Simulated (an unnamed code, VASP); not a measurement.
# Cross-check of GaC between VASP and the unnamed code, part 2 of 2

One calculation is typed for both programs; each brings its own data sets. How far apart do they land? The cell is generated by rule, not measured, and may not be a known phase. The cell is taken from a series of runs on this material, whose earlier steps may have relaxed, scaled, displaced or heated it; both programs get it as it stands.

VASP 6.6.1 and the unnamed code.

So far: The starting structure; VASP: zone-centre phonons, PBEsol.

The structure was built from a prototype and need not be the compound's stable phase.

**3. The unnamed code: zone-centre phonons, PBEsol**

Level of this step: the unnamed code beside VASP: Kohn-Sham DFT, plane waves, PBEsol (unnamed code).

The unnamed code runs on its default PAW (the set named soft_2) files.

The same cell, functional, mesh and smearing now go to the unnamed code, which takes its cutoff from its data sets.

File input.yaml:

```yaml
crystal:
  lattice:
    - [2.7581077657, 0.0, 0.0]
    - [0.0, 2.7581077657, 0.0]
    - [0.0, 0.0, 2.7581077657]
  atoms:
    - { symbol: Ga, position: [0.0, 0.0, 0.0] }
    - { symbol: C, position: [0.5, 0.5, 0.5] }
kpoints:
  mp_grid: { grid: [16, 16, 16] }
hamiltonian:
  xc: pbesol
scf:
  occupations: { method: methfessel_paxton, width: 0.15 }
output:
  eigenvalues: true
phonons:
  method: dfpt
  qmesh: [4, 4, 4]
  temperatures: { t_max: 1000, t_step: 50 }
  qpath:
    path:
      - [[0.0, 0.0, 0.0], [0.0, 0.5, 0.0], [0.5, 0.5, 0.0], [0.0, 0.0, 0.0], [0.5, 0.5, 0.5], [0.0, 0.5, 0.0]]
      - [[0.5, 0.5, 0.5], [0.5, 0.5, 0.0]]
    npoints: 10
```

The run is started by

```sh
$ dft run input.yaml --threads 4 --pin off --max-ram 8192MiB --backend cpu --events-out ev --progress --plain --runs-dir out
```

Numbers of over 12 decimals in the logs are rounded to 6 here.

Output:

```text
Engine: dft, aarch64-unknown-linux-gnu
Pseudopotentials: kind: paw
Pseudopotential: Ga, paw, valence charge 13, recommended cutoff 420 eV (normal), Ga.paw
Pseudopotential: C, paw, valence charge 4, recommended cutoff 420 eV (normal), C.paw
Functional definition: PBEsol
  exchange = pbesol_x
  correlation = pbesol_c
Crystal: 2 atoms, lattice volume = 20.981 Å³
Basis set: ecut = 420 eV, 437 PW (Γ), exchange–correlation on 40×40×40 points (8 copies of the dense FFT grid, shifted against one another)
Bands: 13, of which v1, the nominal top of the filled ones, is band 9 counted from 1 (8 counted from 0)
Symmetry: 48 space group operations
k-points: 165 of 4096
Non-local potential: Ga, projectors of the file, l = 0: 2, l = 1: 2, l = 2: 3, l = 3: 1
Non-local potential: C, projectors of the file, l = 0: 2, l = 1: 2, l = 2: 1
PAW form: soft (Blöchl's): semilocal exchange-correlation on the pseudo side does not see the compensation charge
PAW frozen core: Ga, regenerated for the run's functional, and the local potential with it (the file was generated under x = pbe(κ = 0.804, μ = 0.219515), c = pbe(β = 0.066725))
PAW frozen core: C, regenerated for the run's functional, and the local potential with it (the file was generated under x = pbe(κ = 0.804, μ = 0.219515), c = pbe(β = 0.066725))
PAW one-centre angular grid: Ga, 590 points (default); XC on 64 Gauss nodes
PAW one-centre angular grid: C, 110 points (default); XC on 64 Gauss nodes
Initial density: superposition of atomic densities (neutral atoms: chi_scale 0, normalization atom), corrected by the library's trained network
Initial wavefunctions: pseudopotential atomic-orbital guess
Functional: x = pbesol(κ = 0.804, μ = 0.123457), c = pbesol(β = 0.046)
SCF iter   1: F=—  HF=-3986.149612 eV  |F-HF|=—  |Δ(HF+E_count)|=         —  Δρ=1.67e-2  dr2=6.89e-2  ethr=1.77e-3  ⟨swp⟩=4.7  Hψ=10695  notcnv=0
preconditioner: auto → none  [metal: Δε(μ)=0.002 eV  Ē_g=17.839 eV  σ=0.150 eV  W_gap=0.01  n_scr=6 (ndim 8)  ℏωp=33.4 eV  f_vac=0.000  D(μ)=1.00/eV (n_scr^D=6)  sad-step TF]
SCF iter   2: F=—  HF=-3986.140735 eV  |F-HF|=—  |Δ(HF+E_count)|=   8.88e-3  S|Δr|=    0.00e0  Δρ=1.18e-2  dr2=3.66e-2  ethr=4.05e-4  ⟨swp⟩=1.0  Hψ=3470  notcnv=0
SCF iter   3: F=—  HF=-3986.131137 eV  |F-HF|=—  |Δ(HF+E_count)|=   9.60e-3  S|Δr|=    0.00e0  Δρ=2.28e-3  dr2=7.41e-4  ethr=2.15e-4  ⟨swp⟩=1.8  Hψ=2347  notcnv=0
SCF iter   4: F=—  HF=-3986.130776 eV  |F-HF|=—  |Δ(HF+E_count)|=   3.61e-4  S|Δr|=    0.00e0  Δρ=6.00e-4  dr2=3.01e-5  ethr=4.36e-6  ⟨swp⟩=2.1  Hψ=3587  notcnv=0
SCF iter   5: F=—  HF=-3986.130777 eV  |F-HF|=—  |Δ(HF+E_count)|=   7.76e-7  S|Δr|=    0.00e0  Δρ=9.86e-5  dr2=6.22e-7  ethr=1.77e-7  ⟨swp⟩=2.0  Hψ=3406  notcnv=0
SCF iter   6: F=—  HF=-3986.130779 eV  |F-HF|=—  |Δ(HF+E_count)|=   2.02e-6  S|Δr|=    0.00e0  Δρ=1.16e-5  dr2=8.47e-9  ethr=3.66e-9  ⟨swp⟩=2.2  Hψ=3232  notcnv=0
SCF iter   7: F=—  HF=-3986.130779 eV  |F-HF|=—  |Δ(HF+E_count)|=   1.07e-8  S|Δr|=    0.00e0  Δρ=6.67e-7  dr2=3.58e-11  ethr=4.98e-11  ⟨swp⟩=2.3  Hψ=3396  notcnv=0
SCF iter   8: F=-3986.130779 eV  HF=-3986.130779 eV  |F-HF|=9.09e-13  |Δ(HF+E_count)|=  7.73e-12  S|Δr|=    0.00e0  Δρ=1.28e-8  dr2=8.89e-15  ethr=1.00e-12  ⟨swp⟩=5.4  Hψ=8187  notcnv=0
SCF 1 converged in 8 iterations: F = -3986.130779 eV  dr2 = 8.89e-15
  greatest PAW one-centre occupation: 0.995 electrons in one spin orbital (limit 2), on the Ga atom at site 0 (counted from 0), in its partial waves of l = 2
phonons: the bands overlap, so this run is a metal and interpolates without the dipole-dipole term. If the crystal is really an insulator or semiconductor, its LO-TO splitting is missing
NSCF: frozen V_eff on 165 k-points
NSCF: frozen V_eff on 405 k-points
DFPT response loops at q = (0, 0, 0) (fractional): preconditioner auto → Kerker (q_TF=auto, 2.634 Å⁻¹) (partly filled bands, converged f_vac=0.000); β = 1.00, the filter's whole step (`scf.mixing.beta` (0.50) is not read by the response loops under this deck's `scf.mixing.preconditioner`; to damp them name `kerker` or `kerker_dos`, under which they read `scf.mixing.beta`, and type it under 1.00, their step now; both keys bind the ground state too); Broyden in place of MSR1
NSCF: frozen V_eff on 2592 k-points
DFPT response loops at q = (0, 0, 0.25) (fractional): mixed as the last ones told, above
NSCF: frozen V_eff on 1458 k-points
DFPT response loops at q = (0, 0, -0.5) (fractional): mixed as the last ones told, above
NSCF: frozen V_eff on 4608 k-points
DFPT response loops at q = (0, 0.25, 0.25) (fractional): mixed as the last ones told, above
NSCF: frozen V_eff on 2592 k-points
DFPT response loops at q = (0, 0.25, -0.5) (fractional): mixed as the last ones told, above
NSCF: frozen V_eff on 1458 k-points
DFPT response loops at q = (0, -0.5, -0.5) (fractional): mixed as the last ones told, above
NSCF: frozen V_eff on 4352 k-points
DFPT response loops at q = (0.25, 0.25, 0.25) (fractional): mixed as the last ones told, above
NSCF: frozen V_eff on 4608 k-points
DFPT response loops at q = (0.25, 0.25, -0.5) (fractional): mixed as the last ones told, above
NSCF: frozen V_eff on 2592 k-points
DFPT response loops at q = (0.25, -0.5, -0.5) (fractional): mixed as the last ones told, above
NSCF: frozen V_eff on 810 k-points
DFPT response loops at q = (-0.5, -0.5, -0.5) (fractional): mixed as the last ones told, above
SCF converged after 8 iterations
Stability not checked: this state was not tested for a lower state beside it, because cold or Methfessel-Paxton smearing, or corrected tetrahedra, fill the levels in a way that the test cannot read (fill_not_monotonic; see scf.lower_state_search)
Free energy (F): -3986.130779 eV
Harris-Foulkes:  -3986.130779 eV  (|F-HF|=9.09e-13)
Internal energy: -3986.131099 eV  (E = F + TS)
E sigma→0 (E₀):  -3986.130859 eV
Entropy (-TS):   0.000320 eV (0.160 meV/atom)
Fermi energy:    12.710800 eV
--- Per-component energies (eV) ---
  E_band       = 23.963451
  E_kinetic    = 198.038683
  E_local      = -1690.740259  (includes V_loc(G=0)·N_el)
  E_nonlocal   = 456.089422
  E_hartree    = 798.382689
  E_xc         = -115.246638
  E_vxc        = -116.216179  (∫ρ·V_xc dr)
  E_paw        = -2045.616287  (= ΣΔE_a)
  E_vpaw       = -419.973554  (= ΣTr[D̂ρ^β])
  E_aug_tail   = -0.000037  (compensation charges beyond the density's cutoff)
  E_ewald      = -1587.922750
  E_core_change = 0.884078  (= ΣΔE_core)
  E_smearing   = 0.000320  (= −TS)
  E_closure    = -0.000000  (closes the sum)
  Σ components = -3986.130779   (vs F -3986.130779, Δ=0.00e0)
--- Band table (eV; the first three rows and the last of 165) ---
  k-point 0: bands = [... 5 lower, -2.1290, 12.3509, 12.3509, 12.3509, 14.1812, 21.4989, 21.4989, 26.8868]
  k-point 1: bands = [... 5 lower, -2.1285, 11.6685, 12.4083, 12.4083, 14.6056, 21.5641, 21.7120, 26.7347]
  k-point 2: bands = [... 5 lower, -2.1268, 10.3611, 12.5760, 12.5760, 15.2266, 21.7596, 22.1229, 26.2893]
  k-point 164: bands = [... 5 lower, 5.5623, 10.2893, 10.2893, 10.2893, 13.4793, 13.4793, 13.4793, 15.0628]
--- Phonons (Γ-DFPT): 2 representative perturbations + reference (Σ response iterations 7) ---
  ASR residual: 5.125e-6 → 0.000e0 eV/Å²; symmetrization residual: 2.960e-6 eV/Å²
  ASR residual per site (eV/Å²): 8.13e-7 5.13e-6
  Γ frequencies (cm⁻¹): -122.50 -122.50 -122.50 0.00 0.00 0.00
--- Phonons (arbitrary-q DFPT): 10 irreducible q on the 4×4×4 mesh ---
  q = [0.0000, 0.0000, 0.0000] (star 1, of the zone-centre solve; hermiticity 1.05e-5, symmetrization 2.27e-11): -122.50 -122.50 -122.50 -0.00 0.00 0.00
  q = [0.0000, 0.0000, 0.2500] (star 6, 4 solved perturbations in 4032 linear systems a pass and spin channel, the states on 1296 of 4096 k-point pairs; hermiticity 1.52e-7, symmetrization 3.95e-13): -184.48 -184.48 -153.46 -46.82 -46.82 143.80
  q = [0.0000, 0.0000, -0.5000] (star 3, 4 solved perturbations in 2268 linear systems a pass and spin channel, the states on 729 of 4096 k-point pairs; hermiticity 1.37e-11, symmetrization 1.56e-12): -328.46 -328.46 -67.58 -67.58 186.36 257.64
  q = [0.0000, 0.2500, 0.2500] (star 12, 4 solved perturbations in 7056 linear systems a pass and spin channel, the states on 2304 of 4096 k-point pairs; hermiticity 1.09e-6, symmetrization 7.44e-14): -348.65 -271.03 -184.18 -75.40 125.98 138.62
  q = [0.0000, 0.2500, -0.5000] (star 12, 6 solved perturbations on 1296 of 4096 k-point pairs; hermiticity 2.23e-7, symmetrization 3.56e-10): -428.56 -313.09 -96.27 119.47 198.67 251.39
  q = [0.0000, -0.5000, -0.5000] (star 3, 4 solved perturbations in 2268 linear systems a pass and spin channel, the states on 729 of 4096 k-point pairs; hermiticity 1.79e-8, symmetrization 8.61e-13): -454.78 -112.30 180.88 180.88 218.40 218.40
  q = [0.2500, 0.2500, 0.2500] (star 8, 2 solved perturbations on 2176 of 4096 k-point pairs; hermiticity 1.81e-7, symmetrization 5.66e-13): -352.84 -223.31 -223.31 120.04 120.04 124.00
  q = [0.2500, 0.2500, -0.5000] (star 12, 4 solved perturbations in 7056 linear systems a pass and spin channel, the states on 2304 of 4096 k-point pairs; hermiticity 1.78e-7, symmetrization 1.07e-9): -378.64 -350.04 104.78 111.60 190.78 209.69
  q = [0.2500, -0.5000, -0.5000] (star 6, 4 solved perturbations in 4032 linear systems a pass and spin channel, the states on 1296 of 4096 k-point pairs; hermiticity 9.99e-8, symmetrization 3.59e-10): -569.59 94.35 151.02 151.02 180.44 180.44
  q = [-0.5000, -0.5000, -0.5000] (star 1, 2 solved perturbations on 405 of 4096 k-point pairs; hermiticity 1.76e-11, symmetrization 8.82e-12): -252.25 -252.25 -252.25 180.77 180.77 180.77
  sum rule: each row above includes the acoustic sum rule's correction from the zone centre's row sums; it moved no ω² by more than (0.34 cm⁻¹)²
  mesh force constants: q→R imaginary residual 5.78e-19; ASR residual 5.125e-6 → 0.000e0 eV/Å²; symmetrization residual 3.553e-15 eV/Å²
  interpolated dispersion: 62 rows × 6 modes
  density of states and harmonic sums: on the 24×24×24 q-mesh, interpolated from the force constants of a 4×4×4 supercell (no non-analytic term)
  largest difference from the sums on the solved wave vectors: F 4.14e-2 eV, S 4.18e-5 and C_V 1.76e-5 eV/K
  zero-point energy: 0.026476 eV/cell   skipped modes (ω ≤ 0): 1397, of them read as no rigid motion or as one in doubt: 1394 (3.041e0 modes/cell left out, lowest -574.71 cm⁻¹)   left out of the sums: 5.07e-1 of the cell's modes: C_V's classical limit lies that fraction below 3 k_B per atom; for a crystal, a wire or a layer, F and S can be off by more, and a phonons.interpolated_qmesh denser along its periods is the remedy for the sampling
```

Elapsed: 3.1 min, on 4 threads of Arm Neoverse V2, shared host; peak memory 1.8 GiB.

**4. Comparison**

Known differences besides the potentials themselves: VASP's run holds the zone centre alone; the cutoff is 420 eV in the unnamed code and 600 eV in VASP; the unnamed code makes its cores anew for this functional, VASP keeps those of its PBE data sets. Total energies have different zeros and are not compared.

Compared:

```csv
quantity,unnamed code,VASP,difference
"optical mode 1 to 3 (imaginary, printed as negative) (cm⁻¹)",-122.5,-121.1,-1.4
```

Modes are paired by rising frequency, not by their patterns, so a pair may set unlike modes beside each other; they are those without the splitting of longitudinal modes.

**5. Summary of results**

| Quantity | Value |
| --- | --- |
| r.m.s. difference of the optical zone-centre modes, each program's sorted by frequency (zone-centre phonons, PBEsol) | 1.4 cm⁻¹ |

In words: The r.m.s. difference of the optical zone-centre modes, each program's sorted by frequency is 1.4 cm⁻¹ (zone-centre phonons, PBEsol). Such differences can come from data sets, numerical settings and the points named under the comparisons, not from the functional's error against experiment.

[Lines on the potential files, build, host, timing and source positions are cut from VASP's logs without a mark.]

[Logs are printed without paths, hosts, clocks, repeated set-up lines and the standing remarks that a program may print on its own settings, such as how far it seeks lower states.]

[Hosts, paths, dates, database ids (printed as entryN), source tags and the programs' standing remarks are cut or masked in the printed files.]

[VASP runs that did not converge can be left out without a line of their own.]
